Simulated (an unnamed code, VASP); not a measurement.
# Cross-check of PtSe2 between VASP and the unnamed code, part 2 of 2

Aim: how closely do two programs agree when they are given the same cell, functional and k mesh? Of the first pair: The structure shown is the start of the unnamed-code relaxation below; VASP solves that cell, so the two are compared at the walk's first step.

VASP 6.6.1 and the unnamed code.

So far. Step 3 (VASP: single point, r2SCAN with D3(BJ), start cell …): The run ends at a pressure of 5.58 GPa, with forces up to 0.25 eV/Å.

### Step 4. Side by side

Known differences besides the potentials themselves: VASP keeps PBE cores, the unnamed code makes them for the functional; fixed occupations in the unnamed code, narrow Gaussian smearing in VASP; the data sets hold 50 valence electrons in the unnamed code (on its default PAW (the set named soft_2) files) and 22 in VASP; the cutoff is 500 eV in the unnamed code and 440 eV in VASP. Total energies have different zeros and are not compared.

Forces (eV/Å; atoms numbered as in POSCAR):

| atom | unnamed code x, y, z | VASP x, y, z |
| --- | --- | --- |
| Se1 | 0.000, 0.000, -0.217 | 0.000, 0.000, -0.247 |
| Se2 | 0.000, 0.000, 0.217 | 0.000, 0.000, 0.247 |
| Pt3 | 0.000, 0.000, 0.000 | 0.000, 0.000, 0.000 |

The forces differ by 14 meV/Å r.m.s., which is 12.1 % of the r.m.s. force of 0.117 eV/Å (both taken over all components).

### Step 5. Other set-ups

Further runs change the set-up of one program: the unnamed code's method, potentials or start, or VASP's data sets, cutoff or form of LDA. The table gives that difference for each run.

| run | r.m.s. force difference (meV/Å) |
| --- | --- |
| as above | 14 |
| VASP with the data sets Se_sv_GW and Pt and a cutoff of 620 eV | 16 |

### Step 6. The unnamed code: relaxation, r2SCAN with D3(BJ)

This run makes the geometry at which the two programs are then compared. The cell compared in this pair holds 63.53 Å³, against 59.26 Å³ for the pair before.

The structure compared here is the end of the unnamed-code relaxation.

This is the run of step 2 again, met here at its other cell.

### Step 7. VASP: single point, r2SCAN with D3(BJ), cell relaxed in part, pair 2

The same cell, functional and mesh now go to VASP, with its own data sets.

Input file INCAR:

```
SYSTEM = PtSe2
PREC = Accurate
ENCUT = 550
EDIFF = 1E-06
NELM = 120
ISMEAR = 0
SIGMA = 0.01
LREAL = .FALSE.
ALGO = Normal
METAGGA = R2SCAN
IVDW = 12
VDW_S6 = 1
VDW_S8 = 0.78981345
VDW_A1 = 0.49484001
VDW_A2 = 5.73083694
LASPH = .TRUE.
NBANDS = 17
LORBIT = 11
LWAVE = .FALSE.
LCHARG = .FALSE.
ISIF = 2
GGA_COMPAT = .FALSE.
EFERMI = MIDGAP
LMIXTAU = .TRUE.
KPAR = 2
```

Input file POSCAR:

```
PtSe2
1.0
    3.6700000000      0.0000000000      0.0000000000
   -1.8350000000      3.1783132319      0.0000000000
    0.0000000000      0.0000000000      5.4466320708
Se Pt
2 1
Direct
    0.3333333333      0.6666666667      0.0119924072
    0.6666666667      0.3333333333      0.4998186164
    0.0000000000      0.0000000000      0.2559055118
```

Input file KPOINTS:

```
Automatic mesh
0
Gamma
8 8 6
0 0 0
```

PAW data sets: Se and Pt (PBE family, release 64).

Run with:

```sh
$ mpirun -np 2 vasp_std
```

Numbers of over 12 decimals in the logs are rounded to 6 here.

Output:

```text
[banner, memory and clock lines left out]
running    2 mpi-ranks, on    1 nodes
[...]
[... a notice as in an earlier step ...]

 LDA part: xc-table for (None), standard interpolation
 POSCAR, INCAR and KPOINTS ok, starting setup
[...]
entering main loop
       N       E                     dE             d eps       ncg     rms          rms(c)
DAV:   1     0.431347822350E+02    0.43135E+02   -0.10886E+04  1700   0.124E+03
DAV:   2    -0.824926898651E+02   -0.12563E+03   -0.12243E+03  2145   0.223E+02
DAV:   3    -0.875054574126E+02   -0.50128E+01   -0.49875E+01  2182   0.462E+01
DAV:   4    -0.875390936642E+02   -0.33636E-01   -0.33627E-01  2048   0.404E+00
[...]
DAV:  16    -0.814555812900E+02   -0.16313E-05   -0.78143E-07  1365   0.848E-03    0.275E-03
DAV:  17    -0.814555826232E+02   -0.13332E-05   -0.10814E-06  1243   0.102E-02    0.147E-03
DAV:  18    -0.814555823858E+02    0.23743E-06   -0.16352E-07   889   0.420E-03
   1 F= -.82096311E+02 E0= -.82096311E+02  d E =-.646405E-24
```

Hardware: 2 MPI ranks of Intel Xeon Platinum 8375C at 2.90GHz (Ice Lake), shared host.

Parts of OUTCAR (step 7):

```text
 Edisp (eV)   -0.64073

  Total       1.09556     1.09556     0.02855     0.00000     0.00000     0.00000
  in kB      27.62854    27.62854     0.72000     0.00000     0.00000     0.00000
  external pressure =       18.66 kB  Pullay stress =        0.00 kB

 POSITION                                       TOTAL-FORCE (eV/Angst)
 -----------------------------------------------------------------------------------
     -0.00000      2.11888      0.06532        -0.000000      0.000000     -0.014737
      1.83500      1.05944      2.72233         0.000000     -0.000000      0.014737
      0.00000      0.00000      1.39382        -0.000000      0.000000     -0.000000
 -----------------------------------------------------------------------------------
    total drift:                               -0.000000     -0.000000     -0.000001

  FREE ENERGIE OF THE ION-ELECTRON SYSTEM (eV)
  ---------------------------------------------------
  free  energy   TOTEN  =       -82.0963113316 eV

  energy  without entropy=      -82.0963113316  energy(sigma->0) =      -82.09631133

[... 1 part as in an earlier step ...]

[... 2 further parts left out ...]
[key lines of the parts left out:]
E-fermi :   5.8239
```

The run ends at a pressure of 1.87 GPa, with forces up to 0.015 eV/Å.

### Step 8. Comparison

What differs besides the data sets and the points named for the pairs above, as far as they apply: the data sets hold 50 valence electrons in the unnamed code (on its default PAW (the set named soft_2) files) and 22 in VASP; the cutoff is 500 eV in the unnamed code and 550 eV in VASP; the unnamed code's pressure holds a Pulay correction, VASP's none. Total energies have different zeros and are not compared.

The two programs side by side:

| quantity | unnamed code | VASP | difference |
| --- | --- | --- | --- |
| pressure (GPa) | 1.76 | 1.87 | -0.10 |
| gap on the k mesh (eV) | 0.148 | 0.136 | +0.012 |

The largest component of a force difference here is 15 meV/Å. A gap on the mesh is an upper bound, since the band edges may lie between its points; neither run holds spin-orbit coupling, which can move the band edges of a compound of Pt.

### Step 9. Summary of results

| Item | Value |
| --- | --- |
| r.m.s. force difference (single point, r2SCAN with D3(BJ), start cell, pair 1) | 14 meV/Å |
| difference in gap on the k mesh (single point, r2SCAN with D3(BJ), cell relaxed in part, pair 2) | 0.012 eV |
| r.m.s. force difference (single point, r2SCAN with D3(BJ), cell relaxed in part, pair 2) | 7.1 meV/Å |

The r.m.s. force difference is 14 meV/Å (single point, r2SCAN with D3(BJ), start cell, pair 1), beyond the 12 meV/Å picked in this series as the mark of a large difference. The data sets hold unlike numbers of valence electrons (50 in the unnamed code and 22 in VASP), so part of the differences may come from the potentials. For single point, r2SCAN with D3(BJ), start cell, pair 1, no further run moves any of the tabulated differences by more than a quarter of its size. Such differences can come from data sets, numerical settings and the points named under the comparisons, not from the functional's error against experiment.

[Lines on the potential files, build, host, timing and source positions are cut from VASP's logs without a mark.]

[Logs are printed without paths, hosts, clocks, repeated set-up lines and the standing remarks that a program may print on its own settings, such as how far it seeks lower states.]

[Hosts, paths, dates, database ids (printed as entryN), source tags and the programs' standing remarks are cut or masked in the printed files.]

[VASP runs that did not converge can be left out without a line of their own.]
